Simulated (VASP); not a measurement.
Level of theory: vdW-DF-cx, VASP's PBE PAW potentials (set 64) (plane waves; VASP).

The input files of a VASP run:

**POSCAR**
```
YN
1
    0.0000000000     2.4084546766     2.4084546766
    2.4084546766     0.0000000000     2.4084546766
    2.4084546766     2.4084546766     0.0000000000
Y N
1 1
Direct
  0.0000000000   0.0000000000   0.0000000000
  0.5000000000   0.5000000000   0.5000000000
```

**KPOINTS**
```
Automatic mesh
0
Gamma
9 9 9
0 0 0
```

INCAR:
```
LREAL = .False.   # projection in real space or not
ISIF = 2
ISMEAR = 0
ALGO = Normal   # blocked Davidson
EDIFF = 1E-7
SYSTEM = YN
NELM = 100
LUSE_VDW = .True.
LMAXMIX = 4   # l cut-off of mixed one-centre charges
ENCUT = 520
PREC = Accurate
AGGAC = 0.0
LWAVE = .False.
SIGMA = 0.05   # width (eV)
LASPH = .True.
LCHARG = .False.
GGA = CX
```

POTCAR, in this order: Y_sv N (PBE.64 set). Program: vasp_std.

Output

OSZICAR:
```
       N       E                     dE             d eps       ncg     rms          rms(c)
DAV:   1     0.596475806733E+02    0.59648E+02   -0.86757E+03   848   0.134E+03
DAV:   2    -0.152601588528E+02   -0.74908E+02   -0.69531E+02  1148   0.262E+02
DAV:   3    -0.183896482131E+02   -0.31295E+01   -0.31120E+01  1088   0.473E+01
DAV:   4    -0.184723501353E+02   -0.82702E-01   -0.82672E-01  1104   0.692E+00
DAV:   5    -0.184733091293E+02   -0.95899E-03   -0.95896E-03  1080   0.689E-01    0.350E+01
DAV:   6    -0.151296267266E+02    0.33437E+01   -0.16597E+01   988   0.303E+01    0.350E+01
DAV:   7    -0.149823541898E+02    0.14727E+00   -0.12020E+00  1016   0.843E+00    0.253E+01
DAV:   8    -0.149717801932E+02    0.10574E-01   -0.23968E-01  1068   0.473E+00    0.805E+00
DAV:   9    -0.149626754531E+02    0.91047E-02   -0.36581E-02  1056   0.163E+00    0.754E-01
DAV:  10    -0.149627687929E+02   -0.93340E-04   -0.53333E-04  1044   0.243E-01    0.614E-01
DAV:  11    -0.149629232597E+02   -0.15447E-03   -0.63390E-04   920   0.286E-01    0.829E-02
DAV:  12    -0.149629237012E+02   -0.44144E-06   -0.54501E-05  1020   0.695E-02    0.936E-02
DAV:  13    -0.149629231895E+02    0.51165E-06   -0.47545E-06  1132   0.179E-02    0.242E-02
DAV:  14    -0.149629230067E+02    0.18280E-06   -0.51206E-07   996   0.705E-03    0.118E-02
DAV:  15    -0.149629228372E+02    0.16950E-06   -0.20612E-07   820   0.509E-03    0.840E-04
DAV:  16    -0.149629228279E+02    0.93526E-08   -0.54256E-09   452   0.763E-04
   1 F= -.14962923E+02 E0= -.14962895E+02  d E =-.555755E-04
```

File OUTCAR:
```
------------------------ aborting loop because EDIFF is reached ----------------------------------------
  FORCE on cell =-STRESS in cart. coord.  units (eV):
  Direction    XX          YY          ZZ          XY          YZ          ZX
  --------------------------------------------------------------------------------------
  Total        0.9591276      0.9591276      0.9591276     -0.0000000      0.0000000     -0.0000000
  in kB       54.9973204     54.9973204     54.9973204     -0.0000000      0.0000000     -0.0000000
  external PRESSURE =      54.9973204 kB  Pullay stress =       0.0000000 kB
  volume of cell :       27.94
      direct lattice vectors                 reciprocal lattice vectors
     0.000000000  2.408454677  2.408454677    -0.207601997  0.207601997  0.207601997
     2.408454677  0.000000000  2.408454677     0.207601997 -0.207601997  0.207601997
     2.408454677  2.408454677  0.000000000     0.207601997  0.207601997 -0.207601997
 POSITION                                       TOTAL-FORCE (eV/Angst)
 -----------------------------------------------------------------------------------
      0.00000      0.00000      0.00000        -0.000000      0.000000     -0.000000
      2.40845      2.40845      2.40845         0.000000     -0.000000      0.000000
 -----------------------------------------------------------------------------------
    total drift:                                0.000000      0.000000      0.000000
  FREE ENERGIE OF THE ION-ELECTRON SYSTEM (eV)
  ---------------------------------------------------
  free  energy   TOTEN  =       -14.9629228279 eV

  energy  without entropy=      -14.9628672524  energy(sigma->0) =      -14.96289504
```
(Selected blocks of OUTCAR.)

The compound is YN in the rock salt structure. This cell is one point of a volume scan, at 0.97 of the reference volume.
